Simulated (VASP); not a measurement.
```xyz
2
Lattice="2.9373 0.0000 0.0000 0.0000 2.7937 0.0000 0.0000 0.0000 2.8296" Properties=species:S:1:pos:R:3 pbc="T T T"
Al     1.4686     1.3969     1.4148
Co     0.0959     0.0000     0.0000
```

The base run (VASP): PBE GGA, plane waves, VASP's PBE PAW potentials (set 64). Numerical set-up: 400 eV cut-off, 11×12×12 Γ-centred mesh, first-order Methfessel-Paxton smearing of 0.10 eV, potentials Al Co.

The base run took about 20 core-seconds. The timings are rough (shared machines, no repeats); factors under 2 mean little.

Pressures at a finite cut-off hold a Pulay part. With the base run's potentials, the pressure is 0.46 GPa at 400 eV and 0.75 GPa at both 520 and 800 eV.

| setting | cost over the base run | electronic steps | bands | pressure (GPa) |
|---|---|---|---|---|
| base run | reference | 13 | 10 | 0.46 |
| ENCUT = 520 | within a factor of 2 | 13 | 10 | 0.75 |
| ENCUT = 520, POTCAR Al_GW Co (PBE.64 set) | within a factor of 2 | 13 | 10 | 0.62 |
| ENCUT = 520, POTCAR Al Co_pv (PBE.64 set) | about 2 times | 13 | 13 | 0.84 |
| ENCUT = 520, POTCAR Al Co_sv (PBE.64 set) | about 3 times | 13 | 14 | -0.97 |
| ENCUT = 800 | about 3 times | 13 | 10 | 0.75 |
| ENCUT = 800, POTCAR Al_sv_GW Co (PBE.64 set) | about 5 times | 15 | 14 | 0.31 |

Left out are runs that failed, have no time on record or changed the cell.

The compound is CoAl in the CsCl type structure. The cell was not relaxed at this level, it is distorted from the ideal structure.
